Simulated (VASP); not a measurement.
OSZICAR of a VASP run on InP (atoms displaced from the space group 216 structure):

**OSZICAR**
```
       N       E                     dE             d eps       ncg     rms          rms(c)
DAV:   1     0.124478916639E+03    0.12448E+03   -0.60739E+03 26680   0.106E+03
DAV:   2     0.227013912115E+01   -0.12221E+03   -0.11856E+03 28102   0.304E+02
DAV:   3    -0.845302291373E+01   -0.10723E+02   -0.10613E+02 33952   0.110E+02
DAV:   4    -0.881928968989E+01   -0.36627E+00   -0.36541E+00 32780   0.214E+01
DAV:   5    -0.884005766402E+01   -0.20768E-01   -0.20765E-01 41256   0.431E+00    0.560E+00
DAV:   6    -0.845091756150E+01    0.38914E+00   -0.64633E-01 36590   0.150E+01    0.331E+00
DAV:   7    -0.843004582840E+01    0.20872E-01   -0.27103E-01 41180   0.396E+00    0.142E+00
DAV:   8    -0.842913091691E+01    0.91491E-03   -0.19442E-02 38656   0.210E+00    0.805E-01
DAV:   9    -0.842983122355E+01   -0.70031E-03   -0.20946E-03 28818   0.348E-01    0.215E-01
DAV:  10    -0.842995056641E+01   -0.11934E-03   -0.12700E-03 37922   0.648E-01    0.119E-01
DAV:  11    -0.843009290881E+01   -0.14234E-03   -0.39146E-04 31466   0.241E-01    0.195E-02
DAV:  12    -0.843009954413E+01   -0.66353E-05   -0.29206E-05 34982   0.472E-02    0.195E-02
DAV:  13    -0.843010022984E+01   -0.68571E-06   -0.42460E-06 30796   0.178E-02
   1 F= -.84301002E+01 E0= -.84300920E+01  d E =-.164760E-04  mag=     0.0000    -0.0000     0.0000
```

Problem. Which electronic solver shows in the log?

Solution. It is blocked Davidson (ALGO = Normal, or the opening steps of other solvers). The INCAR had ALGO = Normal.

Problem. How was spin treated?

Solution. With non-collinear spinors: mag has three components.

Problem. Can the final energy be trusted as converged?

Solution. The calculation finished and met its thresholds. It stopped with EDIFF = 1E-6, NELM = 100 (PBE GGA with spin-orbit coupling, plane waves, VASP's PBE PAW potentials (set 64)).

The structure comes from a computed database's InP entry; how it stands against other phases isn't given here. The cell was not relaxed at this level, atoms are displaced from their ideal sites. The run is one of a series of settings (GGA_COMPAT = .FALSE., LNONCOLLINEAR = .TRUE., LSORBIT = .TRUE., MAGMOM = 0.0 0.0 0.0 0.0 0.0 0.0, program vasp_ncl against the base run), some of them coarse on purpose.
